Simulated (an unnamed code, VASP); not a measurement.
**Cross-check of Cr2H2CO2 (Cr2C(OH)2 MXene monolayer) between VASP and the unnamed code**

Wanted: the spread between two codes on one cell, functional and k mesh.

Method: plane waves, with VASP 6.6.1 beside it; band structure at PBEsol with D3(BJ), in the unnamed code.

### Step 1. The structure

The cell holds 7 atoms: 2 H, 2 O, 2 Cr and 1 C. Its edges and angles: a = 2.970 Å, b = 2.970 Å, c = 24.169 Å, α = 90.0°, β = 90.0°, γ = 120.0°. Vacuum lies along c.

### Step 2. VASP: band structure, PBEsol with D3(BJ)

The same path points are solved in both programs, so levels can be compared one by one.

Lines of VASP's logs that name or quote its potential files are left out.

File INCAR:

```
SYSTEM = Cr2H2CO2
PREC = Normal
ENCUT = 520
EDIFF = 1E-06
NELM = 120
ISMEAR = -1
SIGMA = 0.05
LREAL = .FALSE.
ALGO = Fast
GGA = PS
IVDW = 12
NBANDS = 36
ISPIN = 2
MAGMOM = 0 0 0 0 3 3 0
LMAXMIX = 4
LORBIT = 11
LWAVE = .FALSE.
LCHARG = .TRUE.
IDIPOL = 3
LDIPOL = .TRUE.
DIPOL = 0.5 0.5 0.5
LVHAR = .TRUE.
LVACPOTAV = .TRUE.
LELF = .TRUE.
NEDOS = 1500
```

File POSCAR:

```
Cr2H2CO2
1.0
    2.9699236311      0.0000000000      0.0000000000
   -1.4849618155      2.5720293118      0.0000000000
    0.0000000000      0.0000000000     24.1687888490
H O Cr C
2 2 2 1
Direct
    0.3333333333      0.6666666667      0.3681179547
    0.6666666667      0.3333333333      0.6318820453
    0.3333333333      0.6666666667      0.4085728885
    0.6666666667      0.3333333333      0.5914271115
    0.6666666667      0.3333333333      0.4590768372
    0.3333333333      0.6666666667      0.5409231628
    0.0000000000      0.0000000000      0.5000000000
```

File KPOINTS:

```
Automatic mesh
0
Gamma
12 12 1
0 0 0
```

File KPOINTS_OPT:

```
Line mode
14
Line-mode
Reciprocal
  0.00000000   0.00000000   0.00000000 GAMMA
  0.50000000   0.00000000   0.00000000 M

  0.50000000   0.00000000   0.00000000 M
  0.33333333   0.33333333   0.00000000 K

  0.33333333   0.33333333   0.00000000 K
  0.00000000   0.00000000   0.00000000 GAMMA
```

PAW data sets: H, O, Cr and C (PBE family, release 64).

On the command line:

```console
> mpirun -np 2 vasp_std
```

Numbers of over 12 decimals in the logs are rounded to 6 here.

Output:

```text
[banner, memory and clock lines left out]
running    2 mpi-ranks, on    1 nodes
 distrk:  each k-point on    2 cores,    1 groups
 distr:  one band on    1 cores,    2 groups

 POSCAR found type information on POSCAR H O CrC
 POSCAR found :  4 types and       7 ions
|                                                                             |
|               ----> ADVICE to this user running VASP <----                  |
|                                                                             |
|     You enforced a specific xc type in the INCAR file but a different       |
|     [... a line on the potential file left out ...]
|     I HOPE YOU KNOW WHAT YOU ARE DOING!                                     |
|                                                                             |

 LDA part: xc-table for (Slater+PW92), standard interpolation
 POSCAR, INCAR and KPOINTS ok, starting setup
 FFT: planning ... GRIDC
 FFT: planning ... GRID_SOFT
 FFT: planning ... GRID
 WAVECAR not read
 entering main loop
       N       E                     dE             d eps       ncg     rms          rms(c)
DAV:   1     0.292122109522E+03    0.29212E+03   -0.10957E+04  2736   0.705E+02
DAV:   2    -0.785833100735E+01   -0.29998E+03   -0.25965E+03  2880   0.198E+02
DAV:   3    -0.603453574024E+02   -0.52487E+02   -0.50188E+02  3560   0.995E+01
DAV:   4    -0.627174859968E+02   -0.23721E+01   -0.23534E+01  3512   0.262E+01
DAV:   5    -0.627930040936E+02   -0.75518E-01   -0.75405E-01  3568   0.445E+00    0.365E+01
RMM:   6    -0.533487478014E+02    0.94443E+01   -0.22274E+01  3418   0.297E+01    0.169E+01
RMM:   7    -0.517979503030E+02    0.15508E+01   -0.52400E+00  3325   0.149E+01    0.159E+01
RMM:   8    -0.505476924797E+02    0.12503E+01   -0.12230E+00  3364   0.434E+00    0.633E+00
RMM:   9    -0.497936162256E+02    0.75408E+00   -0.74771E-01  3527   0.421E+00    0.224E+00
RMM:  10    -0.499244748823E+02   -0.13086E+00   -0.16663E-01  3634   0.198E+00    0.171E+00
RMM:  11    -0.501382255436E+02   -0.21375E+00   -0.58951E-02  3530   0.129E+00    0.145E+00
RMM:  12    -0.504070624077E+02   -0.26884E+00   -0.60189E-02  3581   0.108E+00    0.121E+00
RMM:  13    -0.507725068711E+02   -0.36544E+00   -0.11983E-01  3792   0.145E+00    0.738E-01
RMM:  14    -0.511517202069E+02   -0.37921E+00   -0.16714E-01  3876   0.145E+00    0.493E-01
[...]
RMM:  32    -0.519045306937E+02   -0.58432E-04   -0.78116E-07  3320   0.259E-03    0.759E-04
RMM:  33    -0.519045724967E+02   -0.41803E-04   -0.36644E-07  3255   0.176E-03    0.434E-04
RMM:  34    -0.519045920334E+02   -0.19537E-04   -0.15378E-07  3029   0.119E-03    0.323E-04
RMM:  35    -0.519046023646E+02   -0.10331E-04   -0.64388E-08  2916   0.951E-04    0.268E-04
RMM:  36    -0.519046065984E+02   -0.42338E-05   -0.22630E-08  2756   0.793E-04    0.179E-04
RMM:  37    -0.519046076612E+02   -0.10628E-05   -0.51124E-09  2416   0.625E-04    0.901E-05
RMM:  38    -0.519046088937E+02   -0.12325E-05   -0.72516E-09  2508   0.625E-04    0.202E-04
RMM:  39    -0.519046093249E+02   -0.43120E-06   -0.20484E-09  2228   0.560E-04
|                                                                             |
|           W    W    AA    RRRRR   N    N  II  N    N   GGGG   !!!           |
|           W    W   A  A   R    R  NN   N  II  NN   N  G    G  !!!           |
|           W    W  A    A  R    R  N N  N  II  N N  N  G       !!!           |
|           W WW W  AAAAAA  RRRRR   N  N N  II  N  N N  G  GGG   !            |
|           WW  WW  A    A  R   R   N   NN  II  N   NN  G    G                |
|           W    W  A    A  R    R  N    N  II  N    N   GGGG   !!!           |
|                                                                             |
|     Did not find any points to average over, which means that no vacuum     |
|     field-free region was found. Please increase the size of  your cell     |
|     in the dimension of the dipole correction to obtain accurate            |
|     workfunction values.                                                    |
|                                                                             |

   1 F= -.52644195E+02 E0= -.52616968E+02  d E =-.544538E-01  mag=     3.1959
 Start KPOINTS_OPT (optional k-point list driver)
k-point batch [1-19\42]
       N       E                     dE             ncg
DAV:   1     0.150045011172E+04   -0.12180E+05     2736
DAV:   2    -0.306115684793E+04   -0.45616E+04     2956
DAV:   3    -0.385847911553E+04   -0.79732E+03     3316
DAV:   4    -0.389378035755E+04   -0.35301E+02     3248
DAV:   5    -0.389490044510E+04   -0.11201E+01     3308
DAV:   6    -0.389494888379E+04   -0.48439E-01     3468
DAV:   7    -0.389495073079E+04   -0.18470E-02     3436
DAV:   8    -0.389495082863E+04   -0.97838E-04     3272
DAV:   9    -0.389495083411E+04   -0.54757E-05     2512
DAV:  10    -0.389495083437E+04   -0.26368E-06     1868
[...]
k-point batch [39-42\42]
       N       E                     dE             ncg
DAV:   1     0.157925147799E+05    0.42831E+02      576
DAV:   2     0.149390404190E+05   -0.85347E+03      672
DAV:   3     0.147867432717E+05   -0.15230E+03      644
DAV:   4     0.147811586796E+05   -0.55846E+01      648
DAV:   5     0.147810080102E+05   -0.15067E+00      636
DAV:   6     0.147810022489E+05   -0.57613E-02      704
DAV:   7     0.147810019980E+05   -0.25094E-03      632
DAV:   8     0.147810019843E+05   -0.13730E-04      672
DAV:   9     0.147810019834E+05   -0.81612E-06      492
```

OUTCAR, selected parts (step 2):

```text
ion  position               nearest neighbor table
   1  0.333  0.667  0.368-   3 0.98
   2  0.667  0.333  0.632-   4 0.98
   3  0.333  0.667  0.409-   1 0.98   5 2.10   5 2.10   5 2.10
   4  0.667  0.333  0.591-   2 0.98   6 2.10   6 2.10   6 2.10
   5  0.667  0.333  0.459-   7 1.98   7 1.98   7 1.98   3 2.10   3 2.10   3 2.10   6 2.62   6 2.62
                             6 2.62
   6  0.333  0.667  0.541-   7 1.98   7 1.98   7 1.98   4 2.10   4 2.10   4 2.10   5 2.62   5 2.62
                             5 2.62
   7  0.000  0.000  0.500-   5 1.98   6 1.98   6 1.98   5 1.98   5 1.98   6 1.98

  LATTYP: Found a hexagonal cell.
 ALAT       =     2.9699236311
 C/A-ratio  =     8.1378485951

 Subroutine GETGRP returns: Found 12 space group operations
 (whereof 12 operations were pure point group operations)

The static configuration has the point symmetry D_3d.

 Found     19 irreducible k-points:

   k-points           NKPTS =     19   k-points in BZ     NKDIM =     19   number of bands    NBANDS=     36

   dimension x,y,z NGX =    18 NGY =   18 NGZ =  140
   dimension x,y,z NGXF=    36 NGYF=   36 NGZF=  280

   ENCUT  =  520.0 eV  38.22 Ry    6.18 a.u.   5.52  5.52 44.94*2*pi/ulx,y,z

   NELECT =      30.0000    total number of electrons

 k-points in reciprocal lattice and weights: Automatic mesh
   0.00000000  0.00000000  0.00000000       0.007
   0.08333333 -0.00000000  0.00000000       0.042
   0.16666667 -0.00000000  0.00000000       0.042
   0.25000000  0.00000000  0.00000000       0.042
   0.33333333  0.00000000  0.00000000       0.042
   0.41666667  0.00000000  0.00000000       0.042
   0.50000000  0.00000000  0.00000000       0.021
   0.08333333  0.08333333  0.00000000       0.042
   0.16666667  0.08333333  0.00000000       0.083
[...]
0.33333333  0.25000000  0.00000000       0.083
   0.33333333  0.33333333  0.00000000       0.014

 dipolmoment           0.000000      0.000000     -0.000000 electrons x Angstroem

 average (electrostatic) potential at core
       1 -40.5339       2 -40.5339       3 -76.7289       4 -76.7289       5 -48.5580
       6 -48.5580       7 -54.4524

 E-fermi :   0.5575

 spin component 1
 k-point     1 :       0.0000    0.0000    0.0000
  band No.  band energies     occupation
    ...
     13      -1.5404      1.00000
     14      -1.5404      1.00000
     15      -0.9383      1.00000
     16       0.4214      0.93836
     17       0.4214      0.93836
     18       0.5776      0.40069
     19       0.6127      0.24910
     20       0.6884      0.06803
     21       0.6884      0.06802
     22       1.7346      0.00000
    ...

 k-point     2 :       0.0833   -0.0000    0.0000
  band No.  band energies     occupation
    ...
     14      -1.2950      1.00000
     15      -0.8424      1.00000
     16       0.3821      0.97090
     17       0.4247      0.93440
     18       0.4833      0.81521
     19       0.7017      0.05297
     20       0.8081      0.00661
     21       0.9239      0.00066
     22       1.9285      0.00000
     23       2.3117      0.00000
    ...

 k-point     3 :       0.1667   -0.0000    0.0000
  band No.  band energies     occupation
    ...
     13      -1.6834      1.00000
     14      -0.9333      1.00000
     15      -0.6107      1.00000
     16       0.2430      0.99815
     17       0.4667      0.85996
     18       0.6585      0.11721
     19       0.7245      0.03422
     20       1.2699      0.00000
     21       1.3675      0.00000
     22       2.3992      0.00000
    ...

 k-point     4 :       0.2500    0.0000    0.0000
  band No.  band energies     occupation
    ...
     12      -3.2301      1.00000
     13      -2.0538      1.00000
     14      -0.6055      1.00000
     15      -0.3773      1.00000
     16       0.2846      0.99575
     17       0.6203      0.22153
     18       0.6875      0.06910
     19       0.9279      0.00061
     20       1.8494      0.00000
     21       2.0555      0.00000
    ...

 k-point     5 :       0.3333    0.0000    0.0000
  band No.  band energies     occupation
    ...
     12      -3.2997      1.00000
     13      -2.4271      1.00000
     14      -0.3103      1.00000
     15      -0.1628      1.00000
     16       0.4164      0.94380
     17       0.6257      0.20347
     18       0.9162      0.00077
     19       1.1632      0.00001
     20       2.4614      0.00000
     21       2.8613      0.00000
    ...

 k-point     6 :       0.4167    0.0000    0.0000
  band No.  band energies     occupation
    ...
     13      -2.7045      1.00000
     14      -0.0853      1.00000
     15       0.0020      0.99999
     16       0.5047      0.74195
     17       0.5528      0.52366
     18       1.3208      0.00000
     19       1.3413      0.00000
     20       2.6212      0.00000
     21       3.1167      0.00000
     22       4.3146      0.00000
    ...

 Edisp (eV)   -0.73959

  Total       0.04864     0.04864    -0.10134     0.00000     0.00000    -0.00000
  in kB       0.42213     0.42213    -0.87949     0.00000     0.00000    -0.00000
  external pressure =       -0.01 kB  Pullay stress =        0.00 kB

  energy-cutoff  :      520.00
  volume of cell :      184.62
      direct lattice vectors                 reciprocal lattice vectors
     2.969923631  0.000000000  0.000000000     0.336708995  0.194399029  0.000000000
    -1.484961815  2.572029312  0.000000000     0.000000000  0.388798057  0.000000000
     0.000000000  0.000000000 24.168788849     0.000000000  0.000000000  0.041375677

 POSITION                                       TOTAL-FORCE (eV/Angst)
 -----------------------------------------------------------------------------------
     -0.00000      1.71469      8.89697         0.000000      0.000000      0.001816
      1.48496      0.85734     15.27182        -0.000000     -0.000000     -0.001816
     -0.00000      1.71469      9.87471        -0.000000     -0.000000     -0.001326
      1.48496      0.85734     14.29408         0.000000      0.000000      0.001326
      1.48496      0.85734     11.09533         0.000000     -0.000000      0.001682
     -0.00000      1.71469     13.07346        -0.000000      0.000000     -0.001682
      0.00000      0.00000     12.08439         0.000000      0.000000      0.000000
 -----------------------------------------------------------------------------------
    total drift:                                0.000000     -0.000000     -0.000000

  FREE ENERGIE OF THE ION-ELECTRON SYSTEM (eV)
  ---------------------------------------------------
  free  energy   TOTEN  =       -52.6441948022 eV

  energy  without entropy=      -52.5897410099  energy(sigma->0) =      -52.61696791

 vacuum level on the upper side and lower side of the slab         2.313         2.313

 total charge
# of ion       s       p       d       tot
------------------------------------------
    1        0.612   0.117   0.000   0.728
    2        0.612   0.117   0.000   0.728
    3        1.550   3.542   0.000   5.092
    4        1.550   3.542   0.000   5.092
    5        0.446   0.752   4.571   5.770
    6        0.446   0.752   4.571   5.770
    7        0.889   1.591   0.000   2.480
--------------------------------------------------
tot          6.105  10.413   9.143  25.661

 magnetization (x)
# of ion       s       p       d       tot
------------------------------------------
    1        0.006   0.001   0.000   0.006
    2        0.006   0.001   0.000   0.006
    3        0.007  -0.002   0.000   0.005
    4        0.007  -0.002   0.000   0.005
    5        0.003  -0.003   1.576   1.576
    6        0.003  -0.003   1.576   1.576
    7       -0.017  -0.099   0.000  -0.116
--------------------------------------------------
tot          0.015  -0.108   3.152   3.058

[... 6 further parts left out ...]
```

The magnetic state follows from one typed start and may not be the lowest. With spin, VASP writes an ELF for each channel. The data set Cr keeps the semicore shell frozen, which is cheaper and a little less accurate.

(Part 1 of 2 ends here.)

[Lines on the potential files, build, host, timing and source positions are cut from VASP's logs without a mark.]

[Logs are printed without paths, hosts, clocks, repeated set-up lines and the standing remarks that a program may print on its own settings, such as how far it seeks lower states.]

[Hosts, paths, dates, database ids (printed as entryN), source tags and the programs' standing remarks are cut or masked in the printed files.]
